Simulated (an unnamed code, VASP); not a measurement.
## WS2 (2H-WS2 bilayer, 3R (AB)): VASP beside the unnamed code

One calculation is typed for both programs; each brings its own data sets. How far apart do they land? Of the first pair: The structure shown is the start of the unnamed-code relaxation below; VASP solves that cell, so the two are compared at the walk's first step.

Program: the unnamed code. Level of theory: plane waves, with VASP 6.6.1 beside it; PBE with D3(BJ). Results are calculated unless marked as measured.

## Step 1: The starting structure

The cell holds 6 atoms: 4 S and 2 W. Cell: a = 3.180 Å, b = 3.180 Å, c = 50.951 Å, α = 90.0°, β = 90.0°, γ = 120.0°. Vacuum lies along c.

## Step 2: unnamed code: relaxation, PBE with D3(BJ)

The unnamed code runs on its default PAW (the set named soft_2) files.

The two programs are compared at the cell with which this relaxation starts, whose forces are those of its first step.

The input, input.yaml:

```yaml
crystal:
  lattice:
    - [3.18, 0.0, 0.0]
    - [-1.59, 2.753960784, 0.0]
    - [0.0, 0.0, 50.9512404664]
  atoms:
    - { symbol: S, position: [0.3333333333, 0.6666666667, 0.4023454544] }
    - { symbol: W, position: [0.0, 0.0, 0.4364527716] }
    - { symbol: S, position: [0.3333333333, 0.6666666667, 0.4705600887] }
    - { symbol: S, position: [0.6666666667, 0.3333333333, 0.5294399113] }
    - { symbol: W, position: [0.3333333333, 0.6666666667, 0.5635472284] }
    - { symbol: S, position: [0.6666666667, 0.3333333333, 0.5976545456] }
  periodic: [true, true, false]
kpoints:
  mp_grid: { grid: [12, 12, 1] }
hamiltonian:
  xc: pbe
  dispersion: d3bj
scf:
  occupations: { method: fermi_dirac, width: 0.05 }
  convergence: { dr2_threshold: 1.0e-09 }
relax:
  f_tol: 0.004
  max_steps: 90
  cell: {}
output:
  write_potential: true
  write_density: true
  volumetric_format: npy
```

Started as:

```
$ dft run input.yaml --threads 2 --pin off --max-ram 4096MiB --backend cpu --events-out ev --progress --plain --runs-dir out
```

Numbers of over 12 decimals in the logs are rounded to 6 here.

The program printed:

```text
Warning: relax.cell: scf.convergence.dr2_threshold = 1e-9 eV is looser than the 1.50734076334e-10 eV advised for a relaxation that steers and ends on the stress (1e-10 eV for each atom of the cell: 6, times the square of relax.cell.stress_2d_tol = 0.05 N/m over 20.0 Å (the atoms' height at the walk's start and 5 Å past either face), 2.506e-2 GPa, over a crystal's default 0.05). What an SCF threshold leaves in a stress goes as its square root, and in the free energy as the threshold itself, and one threshold admits the most on a small cell: [figures from the program's tests cut] Set scf.convergence.dr2_threshold to 1.50734076334e-10 eV or tighter. [rest of the remark cut]
Engine: dft, x86_64-unknown-linux-gnu
Pseudopotentials: kind: paw
Pseudopotential: S, paw, valence charge 6, recommended cutoff 420 eV (normal), S.paw
Pseudopotential: W, paw, valence charge 14, recommended cutoff 420 eV (normal), W.paw
Functional definition: PBE
  parameter kappa = 0.804
  parameter beta = 0.066725
  exchange = pbe_x(kappa = kappa, mu = beta*pi^2/3)
  correlation = pbe_c(beta = beta)
Crystal: 6 atoms, lattice volume = 446.210 Å³
Basis set: ecut = 420 eV, 8763 PW (Γ), exchange–correlation on 48×48×720 points (8 copies of the dense FFT grid, shifted against one another)
Bands: 32, of which v1, the nominal top of the filled ones, is band 26 counted from 1 (25 counted from 0)
Symmetry: 6 space group operations
Space group: P3m1 (ITA 156), of the structure as read, at distance tolerance 7.6e-5 Å
k-points: 19 of 144 (time reversal used)
Non-local potential: S, projectors of the file, l = 0: 2, l = 1: 2, l = 2: 2
Non-local potential: W, projectors of the file, l = 0: 3, l = 1: 2, l = 2: 2, l = 3: 1
PAW form: soft (Blöchl's): semilocal exchange-correlation on the pseudo side does not see the compensation charge
PAW one-centre angular grid: S, 110 points (default); XC on 64 Gauss nodes
PAW one-centre angular grid: W, 590 points (default); XC on 64 Gauss nodes
Initial density: superposition of atomic densities (neutral atoms: chi_scale 0, normalization atom), corrected by the library's trained network
Initial wavefunctions: pseudopotential atomic-orbital guess
Functional: x = pbe(κ = 0.804, μ = 0.219515), c = pbe(β = 0.066725)
SCF iter   1: F=—  HF=-24383.982875 eV  |F-HF|=—  |Δ(HF+E_count)|=         —  Δρ=2.68e-3  dr2=7.27e-2  ethr=1.77e-3  ⟨swp⟩=12.6  Hψ=4373  notcnv=0
preconditioner: auto → Resta (q_TF=auto, 1.907 Å⁻¹)  ε∞=2.9  [insulator: Δε(μ)=1.240 eV  Ē_g=7.693 eV  σ=0.050 eV  W_gap=1.00  n_scr=30 (ndim 8)  ℏωp=10.5 eV  f_vac=0.730  D(μ)=0.00/eV (n_scr^D=0)  ε∞_Penn≈2.9  vacuum switching on, ρ_ref=4.3e-3 e/Å³]
SCF iter   2: F=—  HF=-24384.001013 eV  |F-HF|=—  |Δ(HF+E_count)|=   1.81e-2  Δρ=2.21e-3  dr2=1.55e-1  ethr=1.40e-4  ⟨swp⟩=4.4  Hψ=1541  notcnv=0  defer=20
SCF iter   3: F=—  HF=-24383.991202 eV  |F-HF|=—  |Δ(HF+E_count)|=   9.81e-3  Δρ=1.12e-3  dr2=4.95e-3  ethr=1.40e-4  ⟨swp⟩=3.1  Hψ=999  notcnv=0  defer=20
SCF iter   4: F=—  HF=-24383.994349 eV  |F-HF|=—  |Δ(HF+E_count)|=   3.15e-3  Δρ=3.03e-4  dr2=1.14e-3  ethr=9.51e-6  ⟨swp⟩=3.5  Hψ=1332  notcnv=0  defer=20
SCF iter   5: F=—  HF=-24383.994254 eV  |F-HF|=—  |Δ(HF+E_count)|=   9.53e-5  Δρ=7.59e-5  dr2=4.97e-5  ethr=2.19e-6  ⟨swp⟩=2.7  Hψ=959  notcnv=0  defer=20
SCF iter   6: F=—  HF=-24383.994223 eV  |F-HF|=—  |Δ(HF+E_count)|=   3.02e-5  Δρ=3.20e-5  dr2=4.99e-6  ethr=9.56e-8  ⟨swp⟩=3.3  Hψ=1364  notcnv=0  defer=18
SCF iter   7: F=—  HF=-24383.994097 eV  |F-HF|=—  |Δ(HF+E_count)|=   1.27e-4  Δρ=1.08e-5  dr2=3.98e-6  ethr=9.60e-9  ⟨swp⟩=3.4  Hψ=1385  notcnv=0  defer=18
SCF iter   8: F=—  HF=-24383.994097 eV  |F-HF|=—  |Δ(HF+E_count)|=   1.30e-7  Δρ=8.33e-6  dr2=2.54e-6  ethr=7.66e-9  ⟨swp⟩=2.7  Hψ=885  notcnv=0  defer=18
SCF iter   9: F=—  HF=-24383.994097 eV  |F-HF|=—  |Δ(HF+E_count)|=   1.34e-7  Δρ=4.23e-6  dr2=6.09e-7  ethr=4.88e-9  ⟨swp⟩=1.6  Hψ=681  notcnv=0  defer=18
SCF iter  10: F=—  HF=-24383.994097 eV  |F-HF|=—  |Δ(HF+E_count)|=   1.33e-8  Δρ=1.78e-6  dr2=4.46e-8  ethr=1.17e-9  ⟨swp⟩=2.8  Hψ=922  notcnv=0  defer=18
[...]
SCF iter   5: F=—  HF=-24385.002371 eV  |F-HF|=—  |Δ(HF+E_count)|=   1.34e-4  Δρ=2.77e-6  dr2=1.06e-7  ethr=2.82e-9  ⟨swp⟩=3.5  Hψ=1217  notcnv=0
SCF iter   6: F=—  HF=-24385.002371 eV  |F-HF|=—  |Δ(HF+E_count)|=  2.69e-10  Δρ=1.09e-6  dr2=5.22e-8  ethr=2.04e-10  ⟨swp⟩=2.9  Hψ=1132  notcnv=0
SCF iter   7: F=—  HF=-24385.002371 eV  |F-HF|=—  |Δ(HF+E_count)|=   3.88e-9  Δρ=4.73e-7  dr2=5.83e-9  ethr=1.00e-10  ⟨swp⟩=2.8  Hψ=901  notcnv=0
SCF iter   8: F=-24385.002371 eV  HF=-24385.002371 eV  |F-HF|=1.46e-11  |Δ(HF+E_count)|=  3.02e-10  Δρ=2.68e-7  dr2=2.91e-10  ethr=1.92e-12  ⟨swp⟩=11.9  Hψ=6077  notcnv=0
SCF 7 converged in 8 iterations: F = -24385.002371 eV  dr2 = 2.91e-10
relax step   7: F+E_penalty+E_count = -24385.00237144 eV  Δ(F+E_penalty+E_count) = -2.616e-6 eV  max|allowed force component| = 8.894e-4 eV/Å  Δτ_max = 0.0017 Å  P = +0.001 N/m  Ω = 440.164 Å³  energy of the carried Pulay correction = +2.202e-4 eV  fix = [c, alpha, beta]  reactions: c +0.000 N/m  (8 SCF iters, accepted)
Initial wavefunctions: pseudopotential atomic-orbital guess (no wavefunctions were taken with the density)
iter 1 solved again at ethr=1.14e-7 eV; its pass at ethr=3.10e-3 eV (dr2=5.90e-5 eV) is discarded
SCF iter   1: F=—  HF=-24385.002338 eV  |F-HF|=—  |Δ(HF+E_count)|=         —  Δρ=1.13e-5  dr2=8.21e-8  ethr=1.14e-7  ⟨swp⟩=7.2  Hψ=8038  notcnv=0
SCF iter   2: F=—  HF=-24385.002121 eV  |F-HF|=—  |Δ(HF+E_count)|=   2.17e-4  Δρ=5.72e-6  dr2=2.29e-8  ethr=1.58e-10  ⟨swp⟩=5.4  Hψ=2254  notcnv=0
SCF iter   3: F=—  HF=-24385.002121 eV  |F-HF|=—  |Δ(HF+E_count)|=   1.40e-8  Δρ=1.36e-6  dr2=2.78e-8  ethr=4.41e-11  ⟨swp⟩=2.8  Hψ=1291  notcnv=0
SCF iter   4: F=—  HF=-24385.002121 eV  |F-HF|=—  |Δ(HF+E_count)|=   3.54e-9  Δρ=4.14e-7  dr2=1.57e-9  ethr=4.41e-11  ⟨swp⟩=2.4  Hψ=950  notcnv=0
SCF iter   5: F=-24385.002121 eV  HF=-24385.002121 eV  |F-HF|=1.24e-10  |Δ(HF+E_count)|=  2.18e-11  Δρ=2.29e-7  dr2=3.01e-10  ethr=1.92e-12  ⟨swp⟩=16.8  Hψ=5839  notcnv=0
SCF 8 converged in 5 iterations: F = -24385.002121 eV  dr2 = 3.01e-10
relax step   8: F+E_penalty+E_count = -24385.00212121 eV  Δ(F+E_penalty+E_count) = +2.502e-4 eV  max|allowed force component| = 8.898e-4 eV/Å  Δτ_max = 0.0000 Å  P = +0.005 N/m  Ω = 440.164 Å³  fix = [c, alpha, beta]  reactions: c +0.000 N/m  stress off target by 4.90e-3 N/m on what of the cell is left free  SCF on the basis re-selected at this cell (its energy is not comparable with the rows above)  (5 SCF iters)
basis re-selected at this cell: Δ(F+E_penalty+E_count) = +2.502e-4 eV, ΔP = +0.004 N/m vs the last step (what re-selecting the basis moved, of the pressure what is left beyond the Pulay correction that the steps carried, after the strain that the cell walked since its last selection, with what the two solves' SCF thresholds leave and, on support functions, any second-order correction that the steps lacked; it is no m [...]
WARN: The input density's exchange-correlation potential varies sharply where the density is thin. Do not read a vacuum level from v_tot or v_xc, or from such a field of the output density. On a cell that repeats whose density bears no net charge and no dipole along the vacuum's axis use v_es (v_loc + v_h of the components); under efield.dipole_correction with no amplitude use v_es + v_field, which holds any external [...]
SCF converged after 5 iterations
Free energy (F): -24385.002121 eV
Harris-Foulkes:  -24385.002121 eV  (|F-HF|=1.24e-10)
Internal energy: -24385.002121 eV  (E = F + TS)
E sigma→0 (E₀):  -24385.002121 eV
Entropy (-TS):   -0.000000 eV (-0.000 meV/atom)
Fermi energy:    -4.600197 eV
--- Per-component energies (eV) ---
  E_band       = -1245.100927
  E_kinetic    = 1333.564573
  E_local      = -257687.413873  (includes V_loc(G=0)·N_el)
  E_nonlocal   = 114.717403
  E_hartree    = 128047.432811
  E_xc         = -924.720829
  E_vxc        = -830.607669  (∫ρ·V_xc dr)
  E_paw        = -19526.295323  (= ΣΔE_a)
  E_vpaw       = -270.225203  (= ΣTr[D̂ρ^β])
  E_aug_tail   = -0.000125  (compensation charges beyond the density's cutoff)
  E_ewald      = 124259.932641
  E_disp       = -2.219399  (pairwise vdW)
  E_smearing   = -0.000000  (= −TS)
  E_closure    = -0.000000  (closes the sum)
  Σ components = -24385.002121   (vs F -24385.002121, Δ=0.00e0)
--- Forces (eV/Å), atoms counted from 1 ---
  atom   1  S      0.00000000     0.00000000    -0.00076607
  atom   2  W     -0.00000000    -0.00000000     0.00088897
  atom   3  S      0.00000000     0.00000000    -0.00000984
  atom   4  S      0.00000000     0.00000000    -0.00007948
  atom   5  W      0.00000000    -0.00000000    -0.00056829
  atom   6  S      0.00000000     0.00000000     0.00052984
  max |Σ_I F_I| component: 4.87e-6 eV/Å
--- 2D stress c σ (N/m, compression-positive) ---
        0.004898       0.000000       0.000000
        0.000000       0.004898      -0.000000
        0.000000      -0.000000       0.000000
  P = ½ c Tr σ = 0.0049 N/m
--- Band table (eV; the first three rows and the last of 19) ---
  k-point 0: bands = [... 22 lower, -7.2324, -7.2324, -6.0223, -5.2366, -2.8181, -2.8181, -2.7443, -2.7443, ... 2 higher]
  k-point 1: bands = [... 22 lower, -7.2230, -6.8887, -6.0433, -5.4026, -2.9358, -2.9008, -2.8262, -2.8131, ... 2 higher]
  k-point 2: bands = [... 22 lower, -7.3155, -6.8751, -6.2127, -5.9068, -3.4433, -3.1227, -3.0380, -2.8800, ... 2 higher]
  k-point 18: bands = [... 22 lower, -8.1976, -8.0522, -5.7356, -5.6480, -3.8098, -3.7365, -2.5030, -2.4493, ... 2 higher]
  the weakly bound empty levels are not read free of the cell's end (no_gap_told)
--- Relaxed structure (7 steps of the walk, 6 accepted, 1 SCFs on fresh bases) ---
  F+E_penalty+E_count = -24385.00212121 eV   max|allowed force component| = 8.898e-4 eV/Å   (the final SCF, on the basis selected at the relaxed cell)
  cell:  # Å, volume = 440.1638 Å³
    - [3.158381, -8.000743969095032e-19, 0]
    - [-1.579190, 2.735238, 0]
    - [0, 0, 50.9512404664]
  atoms:
    - { symbol: S, position: [0.333333, 0.666667, 0.409584] }
    - { symbol: W, position: [-6.4373222637272436e-18, -2.4671622769088913e-17, 0.440523] }
    - { symbol: S, position: [0.333333, 0.666667, 0.471385] }
    - { symbol: S, position: [0.666667, 0.333333, 0.528604] }
    - { symbol: W, position: [0.333333, 0.666667, 0.559488] }
    - { symbol: S, position: [0.666667, 0.333333, 0.590416] }
```

Elapsed: 4.2 min, on 2 threads of Intel Xeon at 2.50GHz (Skylake/Cascade Lake), shared host; peak memory 0.74 GiB.

The column dr2 measures how far the density is from self-consistency, as an energy; F and HF (Harris–Foulkes) agree once it is small.

(Part 1 of 2 ends here.)

[Lines on the potential files, build, host, timing and source positions are cut from VASP's logs without a mark.]

[Logs are printed without paths, hosts, clocks, repeated set-up lines and the standing remarks that a program may print on its own settings, such as how far it seeks lower states.]

[Hosts, paths, dates, database ids (printed as entryN), source tags and the programs' standing remarks are cut or masked in the printed files.]

[VASP runs that did not converge can be left out without a line of their own.]
